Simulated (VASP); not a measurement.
# ZrAs (P6mm) in VASP: a series of runs

The runs below take ZrAs through relaxation of cell and atoms, with RPBE+D4, PBE, BLYP+D3(BJ).

All numbers are computed with VASP 6.6.1; they aren't measurements. Logs are shortened: lines on timing, memory, paths and dates and some standing lists are left out, and cuts for length are marked.

### 1 The cell of the first run

It takes space group P6mm (No. 183, hexagonal). The conventional cell has a = 2.949 Å, b = 2.949 Å, c = 5.810 Å, α = 90.00°, β = 90.00°, γ = 120.00°. Within 3.1 Å of Zr (site symmetry 6mm) lie 1 As at 2.34 Å and 6 Zr at 2.95 Å. Within 3.1 Å of As (site symmetry 6mm) lie 1 Zr at 2.34 Å and 6 As at 2.95 Å.

### 2 Relaxation of cell and atoms, RPBE+D4

The input, INCAR:

```
SYSTEM = ZrAs
  ALGO = Normal
  EDIFF = 1E-7
  EDIFFG = -0.01
  ENCUT = 500
  GGA = RP
  GGA_COMPAT = .False.
  IBRION = 2
  ISIF = 3
  ISMEAR = -1
  IVDW = 13
  LASPH = .True.
  LCHARG = .False.
  LREAL = .False.
  LWAVE = .False.
  NELM = 120
  NELMIN = 4
  NSW = 60
  PREC = Accurate
  SIGMA = 0.05
```

The input, KPOINTS:

```
k-points
0
Gamma
  10 10 5
  0 0 0
```

The input, POSCAR:

```
ZrAs
1.0
    2.9485508000      0.0000000000      0.0000000000
   -1.4742754000      2.5535199000      0.0000000000
    0.0000000000      0.0000000000      5.8100822700
Zr As
1 1
Direct
    0.0000000000      0.0000000000      0.3886288900
    0.0000000000      0.0000000000      0.9860846100
```

Potentials or basis: VASP PAW PBE potentials, release 64 (Zr_sv, As).

Launch:

```console
> cat potpaw_PBE.64/Zr_sv/POTCAR potpaw_PBE.64/As/POTCAR > POTCAR
> mpirun -np 1 vasp_std > vasp.out
```

OUTCAR:

```text
SYSTEM = ZrAs
   EDIFF = 1E-7
   EDIFFG = -0.01
   ENCUT = 500
   GGA = RP
   IBRION = 2
   ISIF = 3
   ISMEAR = -1
   IVDW = 13
   LASPH = .True.
   LREAL = .False.
   NELM = 120
   NELMIN = 4
   NSW = 60
   PREC = Accurate

 ion  position               nearest neighbor table
   1  0.000  0.000  0.389-   2 2.34
   2  0.000  0.000  0.986-   1 2.34

  LATTYP: Found a hexagonal cell.
 ALAT       =     2.9485508000
 C/A-ratio  =     1.9704874239

  Lattice vectors:

 A1 = (   2.9485508000,   0.0000000000,   0.0000000000)
 A2 = (  -1.4742754000,   2.5535199000,   0.0000000000)
 A3 = (   0.0000000000,   0.0000000000,   5.8100822700)

Analysis of symmetry for initial positions (statically):
=====================================================================
 Subroutine PRICEL returns:
 Original cell was already a primitive cell.

 Routine SETGRP: Setting up the symmetry group for a
 hexagonal supercell.

 Subroutine GETGRP returns: Found 12 space group operations
 (whereof 12 operations were pure point group operations)
 out of a pool of 24 trial point group operations.

The static configuration has the point symmetry C_6v.

Analysis of symmetry for dynamics (positions and initial velocities):
=====================================================================
 Subroutine PRICEL returns:
 Original cell was already a primitive cell.

 Routine SETGRP: Setting up the symmetry group for a
 hexagonal supercell.

 Subroutine GETGRP returns: Found 12 space group operations
 (whereof 12 operations were pure point group operations)
 out of a pool of 24 trial point group operations.

The dynamic configuration has the point symmetry C_6v.

 Subroutine INISYM returns: Found 12 space group operations
 (whereof 12 operations are pure point group operations),
 and found     1 'primitive' translations

----------------------------------------------------------------------------------------

                                     Primitive cell

  volume of cell :      43.7452

  direct lattice vectors                    reciprocal lattice vectors
     2.948550800  0.000000000  0.000000000     0.339149660  0.195808147  0.000000000
    -1.474275400  2.553519900  0.000000000     0.000000000  0.391616294  0.000000000
     0.000000000  0.000000000  5.810082270     0.000000000  0.000000000  0.172114602

  length of vectors
     2.948550800  2.948550802  5.810082270     0.391616294  0.391616294  0.172114602

  position of ions in fractional coordinates (direct lattice)
     0.000000000  0.000000000  0.388628890
     0.000000000  0.000000000  0.986084610

  ion indices of the primitive-cell ions
   primitive index   ion index
                 1           1
                 2           2

----------------------------------------------------------------------------------------

 KPOINTS: k-points

Automatic generation of k-mesh.
 Grid dimensions read from file:
 generate k-points for:   10   10    5

 Generating k-lattice:

  Cartesian coordinates                     Fractional coordinates (reciprocal lattice)
     0.033914966  0.019580815  0.000000000     0.100000000  0.000000000  0.000000000
     0.000000000  0.039161629  0.000000000     0.000000000  0.100000000  0.000000000
     0.000000000  0.000000000  0.034422920     0.000000000  0.000000000  0.200000000

  Length of vectors
     0.039161629  0.039161629  0.034422920

  Shift w.r.t. Gamma in fractional coordinates (k-lattice)
     0.000000000  0.000000000  0.000000000

 Subroutine IBZKPT returns following result:
 ===========================================

 Found     42 irreducible k-points:

 Following reciprocal coordinates:
            Coordinates               Weight
  0.000000  0.000000  0.000000      1.000000
  0.100000  0.000000  0.000000      6.000000
  0.200000  0.000000  0.000000      6.000000
  0.300000 -0.000000  0.000000      6.000000
  0.400000 -0.000000  0.000000      6.000000
  0.500000 -0.000000  0.000000      3.000000
[... 16 lines left out ...]
  0.300000  0.100000  0.200000     24.000000
  0.400000  0.100000  0.200000     24.000000
 [... further k-points ...]
   k-points           NKPTS =     42   k-points in BZ     NKDIM =     42   number of bands    NBANDS=     12
   number of dos      NEDOS =    301   number of ions     NIONS =      2
   total plane-waves  NPLWV =  24192
   dimension x,y,z NGX =    24 NGY =   24 NGZ =   42
   dimension x,y,z NGXF=    48 NGYF=   48 NGZF=   84
   ions per type =               1   1
   NGX,Y,Z   is equivalent  to a cutoff of  13.53, 13.53, 12.02 a.u.
   NGXF,Y,Z  is equivalent  to a cutoff of  27.06, 27.06, 24.04 a.u.
 SYSTEM =  ZrAs
   PREC   = accura    normal or accurate (medium, high low for compatibility)
   ISTART =      0    job   : 0-new  1-cont  2-samecut
   ICHARG =      2    charge: 1-file 2-atom 10-const
   ISPIN  =      1    spin polarized calculation?
   LNONCOLLINEAR =      F non collinear calculations
   LSORBIT =      F    spin-orbit coupling
   LASPH  =      T    aspherical Exc in radial PAW
   ENCUT  =  500.0 eV  36.75 Ry    6.06 a.u.   5.38  5.38 10.59*2*pi/ulx,y,z
   NELM   =    120;   NELMIN=  4; NELMDL= -5     # of ELM steps
   EDIFF  = 0.1E-06   stopping-criterion for ELM
   LREAL  =      F    real-space projection
   EDIFFG = -.1E-01   stopping-criterion for IOM
   NSW    =     60    number of steps for IOM
   IBRION =      2    ionic relax: 0-MD 1-quasi-New 2-CG
   NFREE  =      1    steps in history (QN), initial steepest desc. (CG)
   ISIF   =      3    stress and relaxation
   ISYM   =      2    0-nonsym 1-usesym 2-fastsym
   POTIM  = 0.5000    time-step for ionic-motion
   TEBEG  =    0.0;   TEEND  =   0.0 temperature during run
   PSTRESS=    0.0 pullay stress
   NELECT =      17.0000    total number of electrons
   NUPDOWN=      -1.0000    fix difference up-down
   EMIN   =  10.00;   EMAX   =-10.00  energy-range for DOS
   EFERMI =   0.00;   METHOD = LEGACY
   ISMEAR =    -1;   SIGMA  =   0.05  broadening in eV -4-tet -1-fermi 0-gaus
   EFERMI_NEDOS =   21; number of points for ismear=-14 and -15
   IALGO  =     38    algorithm
   IMIX   =      4    mixing-type and parameters
     AMIX     =   0.40;   BMIX     =  1.00
     AMIX_MAG =   1.60;   BMIX_MAG =  1.00
  volume/ion in A,a.u.               =      21.87       147.60
  Fermi-wavevector in a.u.,A,eV,Ry     =   1.194669  2.257598 19.418712  1.427235
  Thomas-Fermi vector in A             =   2.330654
   LORBIT       =      0    0 simple, 1 ext, 2 COOP (PROOUT), +10 PAW based schemes
   GGA     = RP    functional components
   LHFCALC =     F    Hartree Fock is set to
   AEXX    =    0.0000 exact exchange contribution
   IVDW    =    13    specifies the selected vdW correction
   LEPSILON=     F    determine dielectric tensor
   LRPA    =     F    only Hartree local field effects (RPA)
 conjugate gradient relaxation of ions
 non-spin polarized calculation
  energy-cutoff  :      500.00
  volume of cell :       43.75
 maximum number of plane-waves:      1149
 NGX is ok and might be reduce to    24
   NGX = 11   NGY = 11   NGZ = 21

--------------------------------------- Ionic step        1  -------------------------------------------

 number of electron      17.0000000 magnetization

 Free energy of the ion-electron system (eV)
  ---------------------------------------------------
  ext. energy  EPLUGINS =         0.00000000
  ---------------------------------------------------
  free energy    TOTEN  =       -10.73684016 eV

  energy without entropy =      -10.71111855  energy(sigma->0) =      -10.72397936

------------------------ aborting loop because EDIFF is reached ----------------------------------------

  DFT-D4 for vdW energy calculation

  Edisp (eV):   -1.22215

  FORCE on cell =-STRESS in cart. coord.  units (eV):
  Direction    XX          YY          ZZ          XY          YZ          ZX
  --------------------------------------------------------------------------------------
  -------------------------------------------------------------------------------------
  Total       2.08216     2.08216     7.34832     0.00000    -0.00000    -0.00000
  in kB      76.25955    76.25955   269.13414     0.00000    -0.00000    -0.00000
  external pressure =      140.55 kB  Pullay stress =        0.00 kB
[... 21 lines left out ...]
  energy  without entropy=      -11.9332732335  energy(sigma->0) =      -11.94613404

--------------------------------------- Ionic step        2  -------------------------------------------

 number of electron      17.0000000 magnetization

 E-fermi :   4.8238     XC(G=0):  -9.4499

 val. band max:        4.8052039464   @ k =   0.2000   0.1000   0.4000
 cond. band min:       4.8505501421   @ k =   0.3000   0.1000   0.2000
 fundamental gap:      0.0453461957
 Fermi energy:         4.8237553573

 k-point     1 :       0.0000    0.0000    0.0000
  band No.  band energies     occupation
      1     -44.3669      2.00000
      2     -22.4836      2.00000
      3     -21.8089      2.00000
      4     -21.8089      2.00000
      5      -7.1419      2.00000
      6       0.9760      2.00000
      7       1.4985      2.00000
      8       5.0387      0.02682
      9       5.9391      0.00000
     10       5.9391      0.00000
     11       8.5312      0.00000
     12       8.5312      0.00000
[... 331 lines left out ...]
 k-point    24 :       0.4000    0.1000    0.2000
  band No.  band energies     occupation
      1     -44.2308      2.00000
      2     -22.7229      2.00000
      3     -22.3374      2.00000
      4     -22.0874      2.00000
      5      -4.1966      2.00000
      6       1.0875      2.00000
      7       2.8553      2.00000
      8       3.8822      2.00000
      9       4.4896      1.99750
     10       6.2360      0.00000
     11       6.7558      0.00000
     12       7.2537      0.00000

 [... further k-points ...]

------------------------ aborting loop because EDIFF is reached ----------------------------------------

  DFT-D4 for vdW energy calculation

  Edisp (eV):   -0.94931

  FORCE on cell =-STRESS in cart. coord.  units (eV):
  Direction    XX          YY          ZZ          XY          YZ          ZX
  --------------------------------------------------------------------------------------
  -------------------------------------------------------------------------------------
  Total      -2.43541    -2.43541    -7.12007     0.00000     0.00000     0.00000
  in kB     -68.69392   -68.69393  -200.83137     0.00000     0.00000     0.00000
  external pressure =     -112.74 kB  Pullay stress =        0.00 kB
[... 57 lines left out ...]
  FREE ENERGIE OF THE ION-ELECTRON SYSTEM (eV)
  ---------------------------------------------------
  free  energy   TOTEN  =       -12.5862873175 eV

  energy  without entropy=      -12.5604416070  energy(sigma->0) =      -12.57336446

[... ionic steps 4 to 14 ...]

--------------------------------------- Ionic step       15  -------------------------------------------

 number of electron      17.0000000 magnetization

------------------------ aborting loop because EDIFF is reached ----------------------------------------

  DFT-D4 for vdW energy calculation

  Edisp (eV):   -1.22324
[... 69 lines left out ...]
  energy  without entropy=      -13.1789919198  energy(sigma->0) =      -13.18757069

--------------------------------------- Ionic step       17  -------------------------------------------

 number of electron      17.0000000 magnetization

 Free energy of the ion-electron system (eV)
  ---------------------------------------------------
  ext. energy  EPLUGINS =         0.00000000
  ---------------------------------------------------
  free energy    TOTEN  =       -11.97347300 eV

  energy without entropy =      -11.95628698  energy(sigma->0) =      -11.96487999

 E-fermi :   7.5379     XC(G=0): -10.6293

 val. band max:        7.5081368657   @ k =   0.4000   0.1000   0.4000
 cond. band min:       7.5595646098   @ k =   0.3000   0.3000   0.0000
 fundamental gap:      0.0514277441
 Fermi energy:         7.5379184286

 k-point     1 :       0.0000    0.0000    0.0000
  band No.  band energies     occupation
      1     -41.3513      2.00000
      2     -19.5162      2.00000
      3     -18.8193      2.00000
      4     -18.8193      2.00000
      5      -5.5196      2.00000
      6       3.7863      2.00000
      7       4.0109      2.00000
      8       8.7127      0.00000
      9       8.7127      0.00000
     10       9.4889      0.00000
     11      11.2346      0.00000
     12      11.2346      0.00000
[... 331 lines left out ...]
 k-point    24 :       0.4000    0.1000    0.2000
  band No.  band energies     occupation
      1     -41.1970      2.00000
      2     -19.8281      2.00000
      3     -19.3441      2.00000
      4     -19.1260      2.00000
      5      -2.3772      2.00000
      6       2.6604      2.00000
      7       5.3530      2.00000
      8       5.8531      2.00000
      9       6.8026      2.00000
     10       7.9849      0.00026
     11      10.0931      0.00000
     12      10.3640      0.00000

 [... further k-points ...]

------------------------ aborting loop because EDIFF is reached ----------------------------------------

  DFT-D4 for vdW energy calculation

  Edisp (eV):   -1.22269

  FORCE on cell =-STRESS in cart. coord.  units (eV):
  Direction    XX          YY          ZZ          XY          YZ          ZX
  --------------------------------------------------------------------------------------
  -------------------------------------------------------------------------------------
  Total       0.00580     0.00580    -0.00535     0.00000    -0.00000    -0.00000
  in kB       0.21179     0.21179    -0.19537     0.00000    -0.00000    -0.00000
  external pressure =        0.08 kB  Pullay stress =        0.00 kB
[... 17 lines left out ...]
  FREE ENERGIE OF THE ION-ELECTRON SYSTEM (eV)
  ---------------------------------------------------
  free  energy   TOTEN  =       -13.1961673137 eV

  energy  without entropy=      -13.1789812920  energy(sigma->0) =      -13.18757430

 reached required accuracy - stopping structural energy minimisation
```

It took 6.6 min on 1 thread of Intel Xeon 8481C, shared host; peak memory 0.19 GiB.

What came out:

```
Free energy                           : -13.1962 eV
Relaxed volume                        : 21.92 Å³/atom
Relaxed cell                          : a = 3.070 Å, b = 3.070 Å, c = 5.373 Å, α = 90.00°, β = 90.00°, γ = 120.00°
Space group after relaxing (to 0.1 Å) : P6/mmm (No. 191)
Energy gained by relaxing             : 618.6 meV/atom
Ionic steps                           : 17
Pressure after relaxing               : 0.0 GPa
Largest force after relaxing          : 0.005 eV/Å
Band gap on the k mesh                : zero (an odd number of electrons rules out a gap without spin polarisation)
Dispersion energy per atom            : -0.611 eV
```

Forces on the atoms (eV/Å):
```
Zr   0.000  0.000  0.005
As   0.000  0.000 -0.005
```

The path:
| step | energy change (eV) | largest force (eV/Å) | pressure (GPa) | volume (Å³) |
| --- | --- | --- | --- | --- |
| 1 | 0.0000 | 5.0599 | 14.06 | 43.75 |
| 2 | 0.0537 | 0.1540 | -11.27 | 56.80 |
| 3 | -0.6273 | 0.4649 | -4.31 | 48.66 |
| 4 | -0.6405 | 0.6615 | -3.31 | 48.13 |
| 5 | -0.6444 | 0.9044 | -2.13 | 47.58 |
| 6 | -0.8659 | 1.1540 | -2.46 | 46.33 |
| 7 | -0.9923 | 0.4242 | 8.71 | 42.11 |
| 8 | -1.0668 | 1.4812 | -0.73 | 44.86 |
| 9 | -1.1734 | 1.1632 | 2.05 | 43.52 |
| 10 | -1.2039 | 0.5688 | 1.47 | 43.75 |
| 11 | -1.2191 | 0.0716 | 1.37 | 43.67 |
| 12 | -1.2356 | 0.1075 | -0.78 | 44.26 |
| 13 | -1.2360 | 0.1037 | -0.50 | 44.17 |
| 14 | -1.2370 | 0.0510 | -0.16 | 43.95 |
| 15 | -1.2372 | 0.0181 | 0.06 | 43.82 |
| 16 | -1.2372 | 0.0159 | 0.07 | 43.81 |
| 17 | -1.2372 | 0.0050 | 0.01 | 43.84 |

Final structure:
```cif
data_structure
_symmetry_space_group_name_H-M 'P 1'
_symmetry_Int_Tables_number 1
_cell_length_a 3.0696
_cell_length_b 3.0696
_cell_length_c 5.3729
_cell_angle_alpha 90.000
_cell_angle_beta 90.000
_cell_angle_gamma 120.000
_cell_volume 43.84
loop_
_atom_site_label
_atom_site_type_symbol
_atom_site_fract_x
_atom_site_fract_y
_atom_site_fract_z
_atom_site_occupancy
Zr1 Zr 0.00000 0.00000 0.43731 1
As1 As 0.00000 0.00000 0.93740 1
```

Caveat: the PAW data sets were made with another functional, which shifts forces and pressure a little; an odd number of electrons without spin polarisation forces a metal; a magnetic or distorted state may lie lower.

### 3 Relaxation of cell and atoms, PBE

The input, INCAR:

```
  PREC = Accurate
  ENCUT = 500
  EDIFF = 1E-7
  ISMEAR = -1
  SIGMA = 0.05
  LREAL = False
  LASPH = True
  NELM = 120
  ALGO = Normal
  ISIF = 3
  LWAVE = False
  LCHARG = False
  GGA = PE
  IBRION = 2
  NSW = 60
  EDIFFG = -0.01
  GGA_COMPAT = False
  NELMIN = 4
```

The input, KPOINTS:

```
regular mesh
0
Gamma
  10 10 5
```

POSCAR is that of step 2.

Potentials or basis: VASP PAW PBE potentials, release 64 (Zr_sv, As).

Launch:

```console
> cat potpaw_PBE.64/Zr_sv/POTCAR potpaw_PBE.64/As/POTCAR > POTCAR
> mpirun -np 1 vasp_std > vasp.out
```

It took 4 min on 1 thread of Intel Xeon 8481C, shared host; peak memory 0.18 GiB.

Results (log left out):

* Free energy: -12.8145 eV
* Relaxed volume: 22.58 Å³/atom
* Relaxed cell: a = 3.109 Å, b = 3.109 Å, c = 5.396 Å, α = 90.00°, β = 90.00°, γ = 120.00°
* Space group after relaxing (to 0.1 Å): P6/mmm (No. 191)
* Energy gained by relaxing: 611.2 meV/atom
* Ionic steps: 18
* Pressure after relaxing: 0.0 GPa
* Band gap on the k mesh: zero (an odd number of electrons rules out a gap without spin polarisation)

Step by step:
```tsv
step	energy change (eV)	largest force (eV/Å)	pressure (GPa)	volume (Å³)
1	0.0000	4.9530	16.21	43.75
2	0.0592	0.1953	-10.88	59.06
3	-0.6586	0.3553	-3.41	49.46
4	-0.6717	0.5381	-2.37	48.87
5	-0.6757	0.7666	-1.14	48.23
6	-0.8484	1.0066	-2.05	47.73
7	-1.1049	0.7115	2.63	45.62
8	-1.1084	1.3252	-1.21	46.61
9	-1.1431	1.2100	0.04	46.18
10	-1.1948	0.0487	0.18	45.92
11	-1.1962	0.1368	0.05	45.95
12	-1.2179	0.1051	-1.11	45.98
13	-1.2185	0.1001	-1.27	45.98
14	-1.2220	0.0549	-0.34	45.38
15	-1.2223	0.0371	0.03	45.15
16	-1.2223	0.0358	0.05	45.13
17	-1.2223	0.0162	0.04	45.15
18	-1.2223	0.0012	0.02	45.16
```

Final structure:
```cif
data_structure
_symmetry_space_group_name_H-M 'P 1'
_symmetry_Int_Tables_number 1
_cell_length_a 3.1088
_cell_length_b 3.1088
_cell_length_c 5.3956
_cell_angle_alpha 90.000
_cell_angle_beta 90.000
_cell_angle_gamma 120.000
_cell_volume 45.16
loop_
_atom_site_label
_atom_site_type_symbol
_atom_site_fract_x
_atom_site_fract_y
_atom_site_fract_z
_atom_site_occupancy
Zr1 Zr 0.00000 0.00000 0.43737 1
As1 As 0.00000 0.00000 0.93735 1
```

Levels at points of the mesh, in eV from the Fermi level:
```
           k point  band 6  band 7  band 8  band 9  band 10  band 11
(0.00, 0.00, 0.00)   -3.61   -3.49    1.15    1.15     1.98     3.54
(0.50, 0.00, 0.00)   -4.87   -2.21   -1.51   -0.71     1.75     2.53
```

Caveat: an odd number of electrons without spin polarisation forces a metal; a magnetic or distorted state may lie lower.

(Part 1 of 2 ends here.)

The gap in the log of VASP goes by the Fermi energy; the results here count the filled bands.